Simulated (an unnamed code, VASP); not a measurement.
# Cross-check of PtF2 between VASP and the unnamed code, part 2 of 2

Wanted: the spread between two codes on one cell, functional and k mesh. The cell is generated by rule, not measured, and may not be a known phase. The cell comes out of the VASP series on this material, whose earlier steps may have relaxed, scaled or displaced it; both programs get it as it stands.

VASP 6.6.1 and the unnamed code.

So far: The structure; the unnamed code: band structure, HSE06.

## Step 3: VASP: band structure, HSE06

Level of this step: HSE06; plane waves and PAW (Pt, F); invented cell (VASP).

The same cell, functional, mesh and smearing now go to VASP, with its own data sets and cutoff.

Lines of VASP's logs that name or quote its potential files are left out.

File INCAR:

```
SYSTEM = PtF2
PREC = Accurate
ENCUT = 520
EDIFF = 1E-06
NELM = 100
ISMEAR = 0
SIGMA = 0.02
LREAL = .FALSE.
ALGO = Normal
LHFCALC = .TRUE.
AEXX = 0.25
GGA = PE
HFSCREEN = 0.2
LASPH = .TRUE.
NBANDS = 18
PRECFOCK = Fast
LORBIT = 11
LWAVE = .FALSE.
LCHARG = .FALSE.
KPAR = 4
ISIF = 2
```

File POSCAR:

```
PtF2
1.0
    2.9415618190      0.0000000000      0.0000000000
   -1.4707809090      2.5474672620      0.0000000000
    0.0000000000      0.0000000000      5.3017800000
Pt F
1 2
Direct
    0.0000000000      0.0000000000      0.0000000000
    0.3333333330      0.6666666670      0.2753036815
    0.6666666670      0.3333333330      0.7246963185
```

File KPOINTS:

```
Automatic mesh
0
Gamma
6 6 4
0 0 0
```

File KPOINTS_OPT:

```
Line mode
8
Line-mode
Reciprocal
  0.00000000   0.00000000   0.00000000 GAMMA
  0.50000000   0.00000000   0.00000000 M

  0.50000000   0.00000000   0.00000000 M
  0.33333333   0.33333333   0.00000000 K

  0.33333333   0.33333333   0.00000000 K
  0.00000000   0.00000000   0.00000000 GAMMA

  0.00000000   0.00000000   0.00000000 GAMMA
  0.00000000   0.00000000   0.50000000 A

  0.00000000   0.00000000   0.50000000 A
  0.50000000   0.00000000   0.50000000 L

  0.50000000   0.00000000   0.50000000 L
  0.33333333   0.33333333   0.50000000 H

  0.33333333   0.33333333   0.50000000 H
  0.00000000   0.00000000   0.50000000 A

  0.50000000   0.00000000   0.50000000 L
  0.50000000   0.00000000   0.00000000 M

  0.33333333   0.33333333   0.00000000 K
  0.33333333   0.33333333   0.50000000 H
```

Potentials, in the order of the species: Pt and F (PBE family, release 64).

Started as:

```bash
$ mpirun -np 4 vasp_std
```

Numbers of over 12 decimals in the logs are rounded to 6 here.

Log:

```text
[banner, memory and clock lines left out]
running    4 mpi-ranks, on    1 nodes
 distrk:  each k-point on    1 cores,    4 groups
 distr:  one band on    1 cores,    1 groups

 POSCAR found type information on POSCAR PtF
 POSCAR found :  2 types and       3 ions
 LDA part: xc-table for (Slater+PW92), standard interpolation
 found WAVECAR, reading the header
 POSCAR, INCAR and KPOINTS ok, starting setup
 FFT: planning ... GRIDC
 FFT: planning ... GRID_SOFT
 FFT: planning ... GRID
 reading WAVECAR
 the WAVECAR file was read successfully
 initial charge from wavefunction
 entering main loop
       N       E                     dE             d eps       ncg     rms          rms(c)
DAV:   1    -0.134581189095E+02   -0.13458E+02   -0.55468E-01   882   0.704E+00    0.106E+00
DAV:   2    -0.134581127698E+02    0.61398E-05   -0.86040E-02   916   0.312E+00    0.101E+00
DAV:   3    -0.134648097149E+02   -0.66969E-02   -0.13023E-02   952   0.936E-01    0.681E-01
DAV:   4    -0.134640537042E+02    0.75601E-03   -0.34067E-03   922   0.698E-01    0.302E-01
DAV:   5    -0.134637779219E+02    0.27578E-03   -0.55793E-04   924   0.219E-01    0.165E-01
DAV:   6    -0.134636469920E+02    0.13093E-03   -0.12275E-04   970   0.143E-01    0.101E-01
DAV:   7    -0.134636229287E+02    0.24063E-04   -0.42836E-05   952   0.628E-02    0.582E-02
DAV:   8    -0.134636139509E+02    0.89777E-05   -0.89787E-06   938   0.336E-02    0.317E-02
DAV:   9    -0.134636116775E+02    0.22734E-05   -0.15266E-06   530   0.150E-02    0.186E-02
DAV:  10    -0.134636111362E+02    0.54129E-06   -0.73668E-07   478   0.101E-02
   1 F= -.13463611E+02 E0= -.13463186E+02  d E =-.851112E-03
 Start KPOINTS_OPT (optional k-point list driver)
k-point batch [1-24\72]
       N       E                     dE             ncg
DAV:   1     0.136057271008E+04   -0.15934E+05      872
DAV:   2    -0.291802826207E+04   -0.42786E+04      948
DAV:   3    -0.313910575145E+04   -0.22108E+03      952
DAV:   4    -0.314237824444E+04   -0.32725E+01     1036
DAV:   5    -0.314240130803E+04   -0.23064E-01     1034
DAV:   6    -0.314240150984E+04   -0.20181E-03     1038
DAV:   7    -0.314240151275E+04   -0.29055E-05      838
DAV:   8    -0.314240151292E+04   -0.17614E-06      708
[...]
k-point batch [49-72\72]
       N       E                     dE             ncg
DAV:   1     0.128079697839E+04   -0.21348E+05      880
DAV:   2    -0.291415225985E+04   -0.41949E+04      950
DAV:   3    -0.312910581333E+04   -0.21495E+03     1002
DAV:   4    -0.313214891440E+04   -0.30431E+01     1018
DAV:   5    -0.313216852883E+04   -0.19614E-01     1072
DAV:   6    -0.313216870713E+04   -0.17829E-03     1072
DAV:   7    -0.313216870953E+04   -0.23997E-05      858
DAV:   8    -0.313216870970E+04   -0.17429E-06      686
```

Parts of OUTCAR (step 3):

```text
ion  position               nearest neighbor table
   1  0.000  0.000  0.000-   2 2.24   3 2.24   2 2.24   3 2.24   3 2.24   2 2.24
   2  0.333  0.667  0.275-   1 2.24   1 2.24   1 2.24
   3  0.667  0.333  0.725-   1 2.24   1 2.24   1 2.24

  LATTYP: Found a hexagonal cell.
 ALAT       =     2.9415618190
 C/A-ratio  =     1.8023690564

 Subroutine GETGRP returns: Found 12 space group operations
 (whereof 12 operations were pure point group operations)

The static configuration has the point symmetry D_3d.

 Found     24 irreducible k-points:

   k-points           NKPTS =     24   k-points in BZ     NKDIM =    144   number of bands    NBANDS=     18

   dimension x,y,z NGX =    24 NGY =   24 NGZ =   40
   dimension x,y,z NGXF=    48 NGYF=   48 NGZF=   80

   ENCUT  =  520.0 eV  38.22 Ry    6.18 a.u.   5.47  5.47  9.86*2*pi/ulx,y,z

   NELECT =      24.0000    total number of electrons

 k-points in reciprocal lattice and weights: Automatic mesh
   0.00000000  0.00000000  0.00000000       0.007
   0.16666667  0.00000000  0.00000000       0.042
   0.33333333  0.00000000  0.00000000       0.042
   0.50000000  0.00000000  0.00000000       0.021
   0.16666667  0.16666667  0.00000000       0.042
   0.33333333  0.16666667  0.00000000       0.083
   0.33333333  0.33333333  0.00000000       0.014
   0.00000000  0.00000000  0.25000000       0.014
   0.16666667  0.00000000  0.25000000       0.042
[...]
0.33333333  0.16666667  0.50000000       0.083
   0.33333333  0.33333333  0.50000000       0.014

  exchange ACFDT corr.  =         0.00000000  see jH, gK, PRB 81, 115126

 average (electrostatic) potential at core
       1 -65.4898       2 -69.3496       3 -69.3496

 E-fermi :   3.1386

 k-point     1 :       0.0000    0.0000    0.0000
  band No.  band energies     occupation
    ...
      9      -0.8685      2.00000
     10      -0.3457      2.00000
     11      -0.3457      2.00000
     12       2.3248      2.00000
     13       2.3248      2.00000
     14       4.1888      0.00000
     15      11.6350      0.00000
     16      15.0205      0.00000
     17      22.0184      0.00000
     18      23.5506      0.00000

 k-point     2 :       0.1667    0.0000    0.0000
  band No.  band energies     occupation
    ...
      9      -0.8656      2.00000
     10      -0.1960      2.00000
     11       0.0757      2.00000
     12       2.4940      2.00000
     13       2.5759      2.00000
     14       5.1671      0.00000
     15      12.9974      0.00000
     16      15.1950      0.00000
     17      20.2273      0.00000
     18      22.5349      0.00000

 k-point     3 :       0.3333    0.0000    0.0000
  band No.  band energies     occupation
    ...
      9      -1.3497      2.00000
     10       0.8657      2.00000
     11       0.9829      2.00000
     12       3.0210      2.00000
     13       3.1429      0.75825
     14       7.0418      0.00000
     15      14.8904      0.00000
     16      15.6619      0.00000
     17      16.3427      0.00000
     18      20.6682      0.00000

  Total        2.1747077      2.1747077     -0.6376206      0.0000000      0.0000000      0.0000000
  in kB       87.7007255     87.7007255    -25.7137034      0.0000000      0.0000000      0.0000000
  external PRESSURE =      49.8959159 kB  Pullay stress =       0.0000000 kB

  energy-cutoff  :      520.00
  volume of cell :       39.73
      direct lattice vectors                 reciprocal lattice vectors
     2.941561819  0.000000000  0.000000000     0.339955460  0.196273376  0.000000000
    -1.470780909  2.547467262  0.000000000     0.000000000  0.392546752  0.000000000
     0.000000000  0.000000000  5.301780000     0.000000000  0.000000000  0.188615899

 POSITION                                       TOTAL-FORCE (eV/Angst)
 -----------------------------------------------------------------------------------
      0.00000      0.00000      0.00000         0.000000      0.000000      0.000000
     -0.00000      1.69831      1.45960        -0.000000     -0.000000     -0.391972
      1.47078      0.84916      3.84218         0.000000      0.000000      0.391972
 -----------------------------------------------------------------------------------
    total drift:                                0.000000     -0.000000     -0.000004

  FREE ENERGIE OF THE ION-ELECTRON SYSTEM (eV)
  ---------------------------------------------------
  free  energy   TOTEN  =       -13.4636111362 eV

  energy  without entropy=      -13.4627600243  energy(sigma->0) =      -13.46318558

 total charge
# of ion       s       p       d       tot
------------------------------------------
    1        0.392   0.363   8.061   8.817
    2        1.758   4.273   0.000   6.031
    3        1.758   4.273   0.000   6.031
--------------------------------------------------
tot          3.907   8.910   8.061  20.878

[... 3 further parts left out ...]
```

The k-mesh is coarse for a metal.

The run ends at a pressure of 4.99 GPa, with forces up to 0.39 eV/Å.

## Step 4: Comparison

Known differences besides the PAW data sets themselves: exact exchange at q = 0 is treated differently, which shows on coarse meshes; VASP keeps PBE cores, the unnamed code makes them for the functional; the data sets hold 32 valence electrons in the unnamed code (default PAW (the set named soft_2) files) and 24 in VASP; the cutoff is 420 eV in the unnamed code and 520 eV in VASP; VASP takes a coarser grid for exact exchange (PRECFOCK = Fast). Total energies have different zeros and are not compared.

Both answers:

```
      quantity  unnamed  VASP  difference
pressure (GPa)    4.72  4.99       -0.26
```

Forces (eV/Å; atoms numbered as in POSCAR):

```
atom       unnamed x, y, z          VASP x, y, z
 Pt1   0.000, 0.000, 0.000   0.000, 0.000, 0.000
  F2  0.000, 0.000, -0.431  0.000, 0.000, -0.392
  F3   0.000, 0.000, 0.431   0.000, 0.000, 0.392
```

The forces differ by 18 meV/Å r.m.s., which is 9.9 % of the r.m.s. force of 0.18 eV/Å (both taken over all components). Levels from 3 eV below to 2 eV above the Fermi level differ by 5 meV r.m.s. and 15 meV at most; each VASP level is matched to the nearest of the unnamed code, which flatters the figure a little. The unnamed code's pressure holds a Pulay correction of 0.32 GPa; VASP's holds none.

## Step 5: Looking for the cause

The difference is large enough to ask for its cause, so further runs change the set-up of one program at a time, as the table lists.

```
                               run  r.m.s. force difference (meV/Å)
                          as above                               18
cores kept as stored, as VASP does                               23
```

The further unnamed-code run took 51 s on 4 threads of Arm Neoverse V1, shared host.

## Step 6: Summary of results

* r.m.s. force difference (band structure, HSE06): 18 meV/Å

In words: The r.m.s. force difference is 18 meV/Å (band structure, HSE06), beyond the 12 meV/Å picked in this series as the mark of a large difference. For band structure, HSE06: no further run halves the r.m.s. force difference; only the unnamed code's side was varied. 2 further runs on this material are not shown. How closely two codes agree says nothing of how well the functional describes the real material.

[Lines on the potential files, build, host, timing and source positions are cut from VASP's logs without a mark.]

[Logs are printed without paths, hosts, clocks, repeated set-up lines and the standing remarks that a program may print on its own settings, such as how far it seeks lower states.]

[Hosts, paths, dates, database ids (printed as entryN), source tags and the programs' standing remarks are cut or masked in the printed files.]
